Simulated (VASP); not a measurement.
Elastic constants (GPa) of a crystal from PBEsol GGA, VASP's PBE PAW potentials (set 64) run with VASP:

|  | xx | yy | zz | yz | xz | xy |
|---|---|---|---|---|---|---|
| xx | 358.9 | 287.2 | 287.2 | 0.0 | 0.0 | 0.0 |
| yy | 287.2 | 358.9 | 287.2 | 0.0 | 0.0 | 0.0 |
| zz | 287.2 | 287.2 | 358.9 | 0.0 | 0.0 | 0.0 |
| yz | 0.0 | 0.0 | 0.0 | 151.7 | 0.0 | 0.0 |
| xz | 0.0 | 0.0 | 0.0 | 0.0 | 151.7 | 0.0 |
| xy | 0.0 | 0.0 | 0.0 | 0.0 | 0.0 | 151.7 |

Finite-difference elastic constants of metals are sensitive to mesh and smearing; shear constants can be off by tens of GPa.

Work out the Voigt, Reuss and Hill moduli, Young's modulus and Poisson's ratio.

All eigenvalues are positive (smallest 71.7 GPa), so the crystal is stable. K_V = (C11+C22+C33+2(C12+C13+C23))/9 = (1076.7 + 2×861.6)/9 = 311.1 GPa; G_V = (1076.7 − 861.6 + 3×455.1)/15 = 105.4 GPa. From the compliances, K_R = 311.1 GPa and G_R = 66.2 GPa. Hill: K = 311.1 GPa, G = 85.8 GPa, E = 9KG/(3K+G) = 235.6 GPa, ν = (3K−2G)/(2(3K+G)) = 0.374. K/G = 3.63, above Pugh's 1.75; universal anisotropy A^U = 2.96.

With a density of 8.80 g/cm³, what are the mean sound speeds?

v_l = √((K+4G/3)/ρ) = 6.95 km/s and v_t = √(G/ρ) = 3.12 km/s. The crystal is Mn (space group Im-3m), cubic.

The structure comes from a measured Mn entry (Im-3m) of the Crystallography Open Database, whose conditions weren't checked. It was relaxed first, which changed the volume by -29 %.
